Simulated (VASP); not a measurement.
# Hf2NbI (P4/mmm) in VASP: a series of runs

One crystal, Hf2NbI, is run at these levels: PBE; tasks: single point, relaxation of cell and atoms.

Everything below comes from runs of VASP 6.6.1. Logs are shortened: lines on timing, memory, paths and dates and some standing lists are left out, and cuts for length are marked.

**1. The cell of the first run**

It takes space group P4/mmm (No. 123, tetragonal). The conventional cell has a = 3.503 Å, b = 3.503 Å, c = 7.699 Å, α = 90.00°, β = 90.00°, γ = 90.00°. Hf (site symmetry 4mm) is surrounded by 4 Nb at 2.91 Å and 1 Hf at 3.07 Å. Nb (site symmetry 4/mmm) is surrounded by 8 Hf at 2.91 Å. I (site symmetry 4/mmm) is surrounded by 8 Hf at 3.39 Å and 4 I at 3.50 Å and 2 Nb at 3.85 Å.

The cell was built by a generator and needn't be a form met in nature.

**2. Single point, PBE (species swapped into the MnAl2Cu type (P4/mmm, No. 123))**

The input, INCAR:

```
PREC     = Accurate       # precision mode
ENCUT    = 520            # plane-wave cutoff, eV
EDIFF    = 1E-6           # SCF threshold, eV
ISMEAR   = 0              # smearing method
SIGMA    = 0.1            # smearing width, eV
LREAL    = False          # projectors in reciprocal space
LASPH    = True           # aspherical terms in the spheres
NELM     = 100            # most SCF steps
ALGO     = Fast           # electronic algorithm
ISIF     = 2              # what is computed and relaxed
LWAVE    = False          # write WAVECAR
LCHARG   = False          # write CHGCAR
GGA      = PE             # functional
NBANDS   = 28             # bands
```

The input, KPOINTS:

```
Automatic mesh
0
Gamma
  14 14 6
```

The input, POSCAR:

```
Hf2NbI
1.0
    3.5026426388      0.0000000000      0.0000000000
    0.0000000000      3.5026426388      0.0000000000
    0.0000000000      0.0000000000      7.6994401100
Hf Nb I
2 1 1
Direct
    0.0000000000      0.0000000000      0.6990998495
    0.0000000000      0.0000000000      0.3009001505
    0.5000000000      0.5000000000      0.5000000000
    0.5000000000      0.5000000000      0.0000000000
```

Potentials or basis: VASP PAW PBE potentials, release 64 (Hf_pv, Nb_sv, I).

Run with:

```
> cat potpaw_PBE.64/Hf_pv/POTCAR potpaw_PBE.64/Nb_sv/POTCAR potpaw_PBE.64/I/POTCAR > POTCAR
> mpirun -np 1 vasp_std > vasp.out
```

OUTCAR:

```text
PREC = Accurate
   ENCUT = 520
   EDIFF = 1E-6
   ISMEAR = 0
   LREAL = False
   LASPH = True
   NELM = 100
   ISIF = 2
   GGA = PE

 ion  position               nearest neighbor table
   1  0.000  0.000  0.699-   3 2.91   3 2.91   3 2.91   3 2.91   2 3.07   4 3.39   4 3.39   4 3.39
                             4 3.39
   2  0.000  0.000  0.301-   3 2.91   3 2.91   3 2.91   3 2.91   1 3.07   4 3.39   4 3.39   4 3.39
                             4 3.39
   3  0.500  0.500  0.500-   1 2.91   2 2.91   1 2.91   2 2.91   1 2.91   2 2.91   1 2.91   2 2.91

   4  0.500  0.500  0.000-   1 3.39   2 3.39   1 3.39   2 3.39   1 3.39   2 3.39   1 3.39   2 3.39

  LATTYP: Found a simple tetragonal cell.
 ALAT       =     3.5026426388
 C/A-ratio  =     2.1981803181

  Lattice vectors:

 A1 = (   3.5026426388,   0.0000000000,   0.0000000000)
 A2 = (   0.0000000000,   3.5026426388,   0.0000000000)
 A3 = (   0.0000000000,   0.0000000000,   7.6994401100)

Analysis of symmetry for initial positions (statically):
=====================================================================
 Subroutine PRICEL returns:
 Original cell was already a primitive cell.

 Routine SETGRP: Setting up the symmetry group for a
 simple tetragonal supercell.

 Subroutine GETGRP returns: Found 16 space group operations
 (whereof 16 operations were pure point group operations)
 out of a pool of 16 trial point group operations.

The static configuration has the point symmetry D_4h.

Analysis of symmetry for dynamics (positions and initial velocities):
=====================================================================
 Subroutine PRICEL returns:
 Original cell was already a primitive cell.

 Routine SETGRP: Setting up the symmetry group for a
 simple tetragonal supercell.

 Subroutine GETGRP returns: Found 16 space group operations
 (whereof 16 operations were pure point group operations)
 out of a pool of 16 trial point group operations.

The dynamic configuration has the point symmetry D_4h.

 Subroutine INISYM returns: Found 16 space group operations
 (whereof 16 operations are pure point group operations),
 and found     1 'primitive' translations

----------------------------------------------------------------------------------------

                                     Primitive cell

  volume of cell :      94.4606

  direct lattice vectors                    reciprocal lattice vectors
     3.502642639  0.000000000  0.000000000     0.285498723  0.000000000  0.000000000
     0.000000000  3.502642639  0.000000000     0.000000000  0.285498723  0.000000000
     0.000000000  0.000000000  7.699440110     0.000000000  0.000000000  0.129879574

  length of vectors
     3.502642639  3.502642639  7.699440110     0.285498723  0.285498723  0.129879574

  position of ions in fractional coordinates (direct lattice)
     0.000000000  0.000000000  0.699099850
     0.000000000  0.000000000  0.300900150
     0.500000000  0.500000000  0.500000000
     0.500000000  0.500000000  0.000000000

  ion indices of the primitive-cell ions
   primitive index   ion index
                 1           1
                 2           2
                 3           3
                 4           4

----------------------------------------------------------------------------------------

 KPOINTS: Automatic mesh

Automatic generation of k-mesh.
 Grid dimensions read from file:
 generate k-points for:   14   14    6

 Generating k-lattice:

  Cartesian coordinates                     Fractional coordinates (reciprocal lattice)
     0.020392766  0.000000000  0.000000000     0.071428571  0.000000000  0.000000000
     0.000000000  0.020392766  0.000000000     0.000000000  0.071428571  0.000000000
     0.000000000  0.000000000  0.021646596     0.000000000  0.000000000  0.166666667

  Length of vectors
     0.020392766  0.020392766  0.021646596

  Shift w.r.t. Gamma in fractional coordinates (k-lattice)
     0.000000000  0.000000000  0.000000000

 Subroutine IBZKPT returns following result:
 ===========================================

 Found    144 irreducible k-points:

 Following reciprocal coordinates:
            Coordinates               Weight
  0.000000  0.000000  0.000000      1.000000
  0.071429  0.000000  0.000000      4.000000
  0.142857  0.000000  0.000000      4.000000
  0.214286  0.000000  0.000000      4.000000
  0.285714  0.000000  0.000000      4.000000
  0.357143  0.000000  0.000000      4.000000
[... 16 lines left out ...]
  0.285714  0.214286  0.000000      8.000000
  0.357143  0.214286  0.000000      8.000000
 [... further k-points ...]
   k-points           NKPTS =    144   k-points in BZ     NKDIM =    144   number of bands    NBANDS=     28
   number of dos      NEDOS =    301   number of ions     NIONS =      4
   total plane-waves  NPLWV =  47040
   dimension x,y,z NGX =    28 NGY =   28 NGZ =   60
   dimension x,y,z NGXF=    56 NGYF=   56 NGZF=  120
   ions per type =               2   1   1
   NGX,Y,Z   is equivalent  to a cutoff of  13.29, 13.29, 12.96 a.u.
   NGXF,Y,Z  is equivalent  to a cutoff of  26.58, 26.58, 25.91 a.u.
 SYSTEM =  unknown system
   PREC   = accura    normal or accurate (medium, high low for compatibility)
   ISTART =      0    job   : 0-new  1-cont  2-samecut
   ICHARG =      2    charge: 1-file 2-atom 10-const
   ISPIN  =      1    spin polarized calculation?
   LNONCOLLINEAR =      F non collinear calculations
   LSORBIT =      F    spin-orbit coupling
   LASPH  =      T    aspherical Exc in radial PAW
   ENCUT  =  520.0 eV  38.22 Ry    6.18 a.u.   6.51  6.51 14.32*2*pi/ulx,y,z
   NELM   =    100;   NELMIN=  2; NELMDL= -5     # of ELM steps
   EDIFF  = 0.1E-05   stopping-criterion for ELM
   LREAL  =      F    real-space projection
   EDIFFG = 0.1E-04   stopping-criterion for IOM
   NSW    =      0    number of steps for IOM
   IBRION =     -1    ionic relax: 0-MD 1-quasi-New 2-CG
   NFREE  =      0    steps in history (QN), initial steepest desc. (CG)
   ISIF   =      2    stress and relaxation
   ISYM   =      2    0-nonsym 1-usesym 2-fastsym
   POTIM  = 0.5000    time-step for ionic-motion
   TEBEG  =    0.0;   TEEND  =   0.0 temperature during run
   PSTRESS=    0.0 pullay stress
   NELECT =      40.0000    total number of electrons
   NUPDOWN=      -1.0000    fix difference up-down
   EMIN   =  10.00;   EMAX   =-10.00  energy-range for DOS
   EFERMI =   0.00;   METHOD = LEGACY
   ISMEAR =     0;   SIGMA  =   0.10  broadening in eV -4-tet -1-fermi 0-gaus
   EFERMI_NEDOS =   21; number of points for ismear=-14 and -15
   IALGO  =     68    algorithm
   IMIX   =      4    mixing-type and parameters
     AMIX     =   0.40;   BMIX     =  1.00
     AMIX_MAG =   1.60;   BMIX_MAG =  1.00
  volume/ion in A,a.u.               =      23.62       159.36
  Fermi-wavevector in a.u.,A,eV,Ry     =   1.229357  2.323147 20.562726  1.511318
  Thomas-Fermi vector in A             =   2.364247
   LORBIT       =      0    0 simple, 1 ext, 2 COOP (PROOUT), +10 PAW based schemes
   GGA     = PE    functional components
   LHFCALC =     F    Hartree Fock is set to
   AEXX    =    0.0000 exact exchange contribution
   IVDW    =     0    specifies the selected vdW correction
   LEPSILON=     F    determine dielectric tensor
   LRPA    =     F    only Hartree local field effects (RPA)
 non-spin polarized calculation
 RMM-DIIS sequential band-by-band and
 Gauss-broadening in eV      SIGMA  =   0.10
  energy-cutoff  :      520.00
  volume of cell :       94.46
 maximum number of plane-waves:      2581
 NGX is ok and might be reduce to    28
   NGX = 13   NGY = 13   NGZ = 29

 number of electron      40.0000000 magnetization

 Free energy of the ion-electron system (eV)
  ---------------------------------------------------
  ext. energy  EPLUGINS =         0.00000000
  ---------------------------------------------------
  free energy    TOTEN  =       -31.22137810 eV

  energy without entropy =      -31.20746100  energy(sigma->0) =      -31.21441955

 E-fermi :   7.3531     XC(G=0): -10.9329

 val. band max:        7.3464386649   @ k =   0.5000   0.3571   0.5000
 cond. band min:       7.3569872895   @ k =   0.5000   0.2143   0.0000
 fundamental gap:      0.0105486246
 Fermi energy:         7.3530753105

 k-point     1 :       0.0000    0.0000    0.0000
  band No.  band energies     occupation
      1     -46.7009      2.00000
      2     -23.6810      2.00000
      3     -23.5159      2.00000
      4     -23.5159      2.00000
      5     -23.4825      2.00000
      6     -23.3539      2.00000
[... 20 lines left out ...]
     27      10.6834      0.00000
     28      10.7018      0.00000

 k-point     2 :       0.0714    0.0000    0.0000
  band No.  band energies     occupation
      1     -46.7005      2.00000
      2     -23.6928      2.00000
      3     -23.5114      2.00000
      4     -23.5097      2.00000
      5     -23.4860      2.00000
      6     -23.3669      2.00000
[... 20 lines left out ...]
     27      10.2996      0.00000
     28      10.5821      0.00000

 k-point     3 :       0.1429    0.0000    0.0000
  band No.  band energies     occupation
      1     -46.6993      2.00000
      2     -23.7213      2.00000
      3     -23.5042      2.00000
      4     -23.5035      2.00000
      5     -23.4919      2.00000
      6     -23.3921      2.00000
[... 20 lines left out ...]
     27      10.2605      0.00000
     28      10.3229      0.00000

 k-point     4 :       0.2143    0.0000    0.0000
  band No.  band energies     occupation
      1     -46.6977      2.00000
      2     -23.7549      2.00000
      3     -23.5461      2.00000
      4     -23.5028      2.00000
      5     -23.4649      2.00000
      6     -23.4044      2.00000
[... 20 lines left out ...]
     27      10.3352      0.00000
     28      10.5753      0.00000

 k-point     5 :       0.2857    0.0000    0.0000
  band No.  band energies     occupation
      1     -46.6958      2.00000
      2     -23.7857      2.00000
      3     -23.6022      2.00000
      4     -23.5102      2.00000
      5     -23.4329      2.00000
      6     -23.4026      2.00000
[... 20 lines left out ...]
     27      10.2353      0.00000
     28      10.9056      0.00000

 k-point     6 :       0.3571    0.0000    0.0000
  band No.  band energies     occupation
      1     -46.6941      2.00000
      2     -23.8091      2.00000
      3     -23.6532      2.00000
      4     -23.5235      2.00000
      5     -23.4018      2.00000
      6     -23.3963      2.00000
[... 463 lines left out ...]
      5     -23.4350      2.00000
      6     -23.3860      2.00000
[... 20 lines left out ...]
     27      11.4350      0.00000
     28      11.4987      0.00000

 k-point    22 :       0.2143    0.2143    0.0000
  band No.  band energies     occupation
      1     -46.6942      2.00000
      2     -23.7464      2.00000
      3     -23.6085      2.00000
      4     -23.5462      2.00000
      5     -23.4405      2.00000
      6     -23.4096      2.00000
[... 20 lines left out ...]
     27      10.9759      0.00000
     28      11.0150      0.00000

 k-point    23 :       0.2857    0.2143    0.0000
  band No.  band energies     occupation
      1     -46.6922      2.00000
      2     -23.7571      2.00000
      3     -23.6247      2.00000
      4     -23.5679      2.00000
      5     -23.4586      2.00000
      6     -23.4168      2.00000
[... 20 lines left out ...]
     27      11.0427      0.00000
     28      11.1948      0.00000

 k-point    24 :       0.3571    0.2143    0.0000
  band No.  band energies     occupation
      1     -46.6904      2.00000
      2     -23.7749      2.00000
      3     -23.6277      2.00000
      4     -23.5985      2.00000
      5     -23.4794      2.00000
      6     -23.4109      2.00000
[... 20 lines left out ...]
     27      10.6766      0.00000
     28      11.0160      0.00000

 [... further k-points ...]

------------------------ aborting loop because EDIFF is reached ----------------------------------------

  FORCE on cell =-STRESS in cart. coord.  units (eV):
  Direction    XX          YY          ZZ          XY          YZ          ZX
  --------------------------------------------------------------------------------------
  -------------------------------------------------------------------------------------
  Total       -0.2897611     -0.2897611     -0.2812855      0.0000000      0.0000000      0.0000000
  in kB       -4.9147328     -4.9147328     -4.7709751      0.0000000      0.0000000      0.0000000
  external PRESSURE =      -4.8668136 kB  Pullay stress =       0.0000000 kB

 VOLUME and BASIS-vectors are now :
 -----------------------------------------------------------------------------
  energy-cutoff  :      520.00
  volume of cell :       94.46
      direct lattice vectors                 reciprocal lattice vectors
     3.502642639  0.000000000  0.000000000     0.285498723  0.000000000  0.000000000
     0.000000000  3.502642639  0.000000000     0.000000000  0.285498723  0.000000000
     0.000000000  0.000000000  7.699440110     0.000000000  0.000000000  0.129879574

 POSITION                                       TOTAL-FORCE (eV/Angst)
 -----------------------------------------------------------------------------------
      0.00000      0.00000      5.38268         0.000000      0.000000     -0.055256
      0.00000      0.00000      2.31676        -0.000000     -0.000000      0.055256
      1.75132      1.75132      3.84972         0.000000     -0.000000      0.000000
      1.75132      1.75132      0.00000         0.000000     -0.000000      0.000000
 -----------------------------------------------------------------------------------
    total drift:                                0.000000      0.000000      0.000000

  FREE ENERGIE OF THE ION-ELECTRON SYSTEM (eV)
  ---------------------------------------------------
  free  energy   TOTEN  =       -31.2213781017 eV

  energy  without entropy=      -31.2074609964  energy(sigma->0) =      -31.21441955
```

Wall time 10 min (1 thread of Intel Xeon Platinum 8488C (Sapphire Rapids), shared host); peak memory 0.49 GiB.

Results:

| Item | Value |
| --- | --- |
| Free energy | -31.2214 eV |
| Pressure | -0.5 GPa |
| Largest force | 0.055 eV/Å |
| Band gap on the k mesh | none (metal or under the smearing width) |

Forces in eV/Å, atoms in the order of the input:
```
Hf   0.000  0.000 -0.055
Hf   0.000  0.000  0.055
Nb   0.000  0.000  0.000
I    0.000  0.000  0.000
```

The run has no spin-orbit coupling, so splittings on Hf, I are missing.

(Continued in part 2 of 2.)
